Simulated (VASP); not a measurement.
# FeSbO₄ (space group Cmmm): computed properties

Computed with PBEsol GGA, VASP's PBE PAW potentials (set 64) (plane waves; VASP 6.6.1).

```
Item                                                                                      Result
----------------------------------  ------------------------------------------------------------
space group                                                                            Cmmm (65)
cell                                a = 6.4741 Å, b = 6.7700 Å, c = 3.0536 Å, α = β = γ = 90.00°
volume per atom                                                                   11.15 Å^3/atom
band gap (over mesh and band path)                      none (metal, semimetal or under 0.01 eV)
moment per primitive cell (one Fe)                                                       4.42 μB
density                                                                               6.00 g/cm³
```

```
CELL_PARAMETERS angstrom
      3.23705    -3.38501     0.00000
      3.23705     3.38501     0.00000
      0.00000     0.00000     3.05359
ATOMIC_POSITIONS crystal
  Fe 0.50000 0.50000 0.50000
  Sb 0.00000 0.00000 0.00000
  O  0.30827 0.30827 0.00000
  O  0.69173 0.69173 0.00000
  O  0.19366 0.80634 0.50000
  O  0.80634 0.19366 0.50000
```

The run has a spin-polarised start. With one Fe per cell, the order is ferromagnetic. Other spin orders were not tried in this run. Unless said otherwise, spin-orbit coupling is left out, though it shifts the bands of the heavy elements here.

The structure comes from a computed database's FeSbO4 entry (Cmmm); how it stands against other phases isn't given here. It was relaxed first. Symmetry was kept, so distortions that lower it aren't found.
